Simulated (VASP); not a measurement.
OSZICAR of a VASP run on BaTiO3 (tetragonal perovskite):

File OSZICAR:
```
       N       E                     dE             d eps       ncg     rms          rms(c)
DAV:   1     0.501922759834E+03    0.50192E+03   -0.23955E+04  1920   0.210E+03
DAV:   2     0.958917687147E+01   -0.49233E+03   -0.48473E+03  2208   0.544E+02
DAV:   3    -0.488550845410E+02   -0.58444E+02   -0.55085E+02  2832   0.164E+02
DAV:   4    -0.511117076667E+02   -0.22566E+01   -0.22554E+01  2672   0.316E+01
DAV:   5    -0.511725293455E+02   -0.60822E-01   -0.60819E-01  2664   0.417E+00    0.280E+01
DAV:   6    -0.412823556442E+02    0.98902E+01   -0.61234E+01  2720   0.827E+01    0.116E+01
DAV:   7    -0.414027302030E+02   -0.12037E+00   -0.74975E+00  2376   0.210E+01    0.792E+00
DAV:   8    -0.413958884270E+02    0.68418E-02   -0.13379E+00  2616   0.121E+01    0.211E+00
DAV:   9    -0.413583325697E+02    0.37556E-01   -0.27115E-01  2568   0.542E+00    0.830E-01
DAV:  10    -0.413631565616E+02   -0.48240E-02   -0.12923E-01  2392   0.244E+00    0.820E-01
DAV:  11    -0.413545645290E+02    0.85920E-02   -0.59318E-02  2824   0.187E+00    0.141E-01
DAV:  12    -0.413544674169E+02    0.97112E-04   -0.20787E-03  2464   0.476E-01    0.348E-02
DAV:  13    -0.413544763260E+02   -0.89091E-05   -0.26282E-04  2752   0.134E-01    0.244E-02
DAV:  14    -0.413544764510E+02   -0.12496E-06   -0.42323E-05  2560   0.560E-02    0.462E-03
DAV:  15    -0.413544768532E+02   -0.40225E-06   -0.46224E-06  2136   0.228E-02
   1 F= -.25697686E+02 E0= -.25697686E+02  d E =-.256977E+02
       N       E                     dE             d eps       ncg     rms          rms(c)
DAV:   1    -0.440670397473E+02   -0.27126E+01   -0.18601E+02  2400   0.143E+02    0.252E+01
DAV:   2    -0.391944649197E+02    0.48726E+01   -0.16078E+01  2512   0.409E+01    0.926E+00
DAV:   3    -0.382487707154E+02    0.94569E+00   -0.52160E+00  2872   0.205E+01    0.197E+00
DAV:   4    -0.383060713042E+02   -0.57301E-01   -0.73727E-01  2648   0.697E+00    0.818E-01
DAV:   5    -0.383548304985E+02   -0.48759E-01   -0.90821E-02  2880   0.179E+00    0.910E-01
DAV:   6    -0.383875011382E+02   -0.32671E-01   -0.49440E-02  2584   0.145E+00    0.401E-01
DAV:   7    -0.383937987993E+02   -0.62977E-02   -0.26134E-02  2960   0.925E-01    0.108E-01
DAV:   8    -0.383941382160E+02   -0.33942E-03   -0.20330E-03  2632   0.341E-01    0.582E-02
DAV:   9    -0.383941762536E+02   -0.38038E-04   -0.26715E-04  2120   0.125E-01    0.157E-02
DAV:  10    -0.383941763416E+02   -0.88050E-07   -0.14527E-05  2224   0.306E-02    0.281E-03
DAV:  11    -0.383941764370E+02   -0.95408E-07   -0.78371E-07  1456   0.588E-03
   2 F= -.25016120E+02 E0= -.25016120E+02  d E =0.681565E+00
       N       E                     dE             d eps       ncg     rms          rms(c)
DAV:   1    -0.434744200968E+02   -0.50802E+01   -0.91957E+01  2328   0.112E+02    0.175E+01
DAV:   2    -0.412358936084E+02    0.22385E+01   -0.10330E+01  2232   0.338E+01    0.653E+00
DAV:   3    -0.407719198512E+02    0.46397E+00   -0.37591E+00  2320   0.124E+01    0.198E+00
DAV:   4    -0.407509561260E+02    0.20964E-01   -0.66671E-01  2848   0.570E+00    0.124E+00
DAV:   5    -0.407695193819E+02   -0.18563E-01   -0.45762E-02  2760   0.167E+00    0.912E-01
DAV:   6    -0.407978378395E+02   -0.28318E-01   -0.55042E-02  2960   0.134E+00    0.536E-01
DAV:   7    -0.408044751774E+02   -0.66373E-02   -0.12873E-02  2640   0.696E-01    0.175E-01
DAV:   8    -0.408051749883E+02   -0.69981E-03   -0.22873E-03  2672   0.328E-01    0.330E-02
DAV:   9    -0.408051972203E+02   -0.22232E-04   -0.19100E-04  2400   0.805E-02    0.796E-03
DAV:  10    -0.408051997999E+02   -0.25796E-05   -0.83034E-06  2528   0.197E-02    0.239E-03
DAV:  11    -0.408052000124E+02   -0.21248E-06   -0.61585E-07  1264   0.470E-03
   3 F= -.25820470E+02 E0= -.25820470E+02  d E =-.122784E+00
       N       E                     dE             d eps       ncg     rms          rms(c)
DAV:   1    -0.407808911160E+02    0.24309E-01   -0.20852E-02  2384   0.158E+00    0.253E-01
DAV:   2    -0.407803403581E+02    0.55076E-03   -0.20737E-03  2336   0.461E-01    0.924E-02
DAV:   3    -0.407802368327E+02    0.10353E-03   -0.69376E-04  2544   0.185E-01    0.166E-02
DAV:   4    -0.407802440741E+02   -0.72414E-05   -0.11510E-04  2448   0.575E-02    0.160E-02
DAV:   5    -0.407802469992E+02   -0.29251E-05   -0.68721E-06  2608   0.219E-02    0.118E-02
DAV:   6    -0.407802544712E+02   -0.74720E-05   -0.11373E-05  2632   0.203E-02    0.475E-03
DAV:   7    -0.407802560680E+02   -0.15967E-05   -0.35946E-06  2192   0.102E-02    0.168E-03
DAV:   8    -0.407802563302E+02   -0.26223E-06   -0.26500E-07  1024   0.469E-03
   4 F= -.25820685E+02 E0= -.25820685E+02  d E =-.122999E+00
       N       E                     dE             d eps       ncg     rms          rms(c)
DAV:   1    -0.407666912961E+02    0.13565E-01   -0.62257E-03  2400   0.862E-01    0.139E-01
DAV:   2    -0.407665253622E+02    0.16593E-03   -0.62042E-04  2384   0.253E-01    0.506E-02
DAV:   3    -0.407664942877E+02    0.31075E-04   -0.20547E-04  2488   0.101E-01    0.905E-03
DAV:   4    -0.407664967732E+02   -0.24856E-05   -0.35263E-05  2448   0.325E-02    0.881E-03
DAV:   5    -0.407664977812E+02   -0.10080E-05   -0.20288E-06  1664   0.124E-02    0.629E-03
DAV:   6    -0.407665003225E+02   -0.25413E-05   -0.41170E-06  2200   0.116E-02    0.303E-03
DAV:   7    -0.407665009341E+02   -0.61161E-06   -0.79364E-07  1200   0.571E-03
   5 F= -.25820659E+02 E0= -.25820659E+02  d E =-.122973E+00
       N       E                     dE             d eps       ncg     rms          rms(c)
DAV:   1    -0.407985587634E+02   -0.32058E-01   -0.40677E-02  2608   0.233E+00    0.317E-01
DAV:   2    -0.407977637571E+02    0.79501E-03   -0.36781E-03  2616   0.586E-01    0.114E-01
DAV:   3    -0.407975970759E+02    0.16668E-03   -0.10124E-03  2360   0.223E-01    0.203E-02
DAV:   4    -0.407976040904E+02   -0.70145E-05   -0.18134E-04  2648   0.755E-02    0.204E-02
DAV:   5    -0.407976082864E+02   -0.41959E-05   -0.10646E-05  2904   0.290E-02    0.144E-02
DAV:   6    -0.407976155579E+02   -0.72716E-05   -0.13171E-05  2760   0.207E-02    0.705E-03
DAV:   7    -0.407976168417E+02   -0.12837E-05   -0.54233E-06  2688   0.136E-02    0.152E-03
DAV:   8    -0.407976167606E+02    0.81048E-07   -0.29610E-07  1128   0.430E-03
   6 F= -.25820590E+02 E0= -.25820590E+02  d E =0.689486E-04
       N       E                     dE             d eps       ncg     rms          rms(c)
DAV:   1    -0.407787369147E+02    0.18880E-01   -0.15667E-02  2608   0.145E+00    0.197E-01
DAV:   2    -0.407784286597E+02    0.30825E-03   -0.14154E-03  2592   0.363E-01    0.707E-02
DAV:   3    -0.407783651301E+02    0.63530E-04   -0.39181E-04  2392   0.140E-01    0.123E-02
DAV:   4    -0.407783695209E+02   -0.43908E-05   -0.70102E-05  2608   0.465E-02    0.127E-02
DAV:   5    -0.407783717791E+02   -0.22582E-05   -0.38859E-06  2416   0.177E-02    0.884E-03
DAV:   6    -0.407783761917E+02   -0.44126E-05   -0.57484E-06  2496   0.134E-02    0.445E-03
DAV:   7    -0.407783776790E+02   -0.14873E-05   -0.19242E-06  1928   0.849E-03    0.722E-04
DAV:   8    -0.407783777945E+02   -0.11552E-06   -0.21916E-07   976   0.319E-03
   7 F= -.25820699E+02 E0= -.25820699E+02  d E =-.404187E-04
```

Task: Which electronic solver shows in the log?

Result: It is blocked Davidson (ALGO = Normal, or the opening steps of other solvers). The INCAR had ALGO = Normal.

Task: Can the final energy be trusted as converged?

Result: The run converged. It stopped with EDIFF = 1E-6, NELM = 100, NSW = 40 and EDIFFG = -0.02 after 7 ionic steps (PBEsol GGA, plane waves, VASP's PBE PAW potentials (set 64)). Energy and stress use the plane-wave basis of the starting cell.

The compound is BaTiO3, set up with the symmetry of the tetragonal perovskite. This run relaxes it under an external pressure of 45 GPa, where the cell comes out cubic to within the convergence (a and c both 3.762 Å). The F values in the log include the pressure–volume term, so they are enthalpies. Symmetry was kept, so distortions that lower it aren't found.
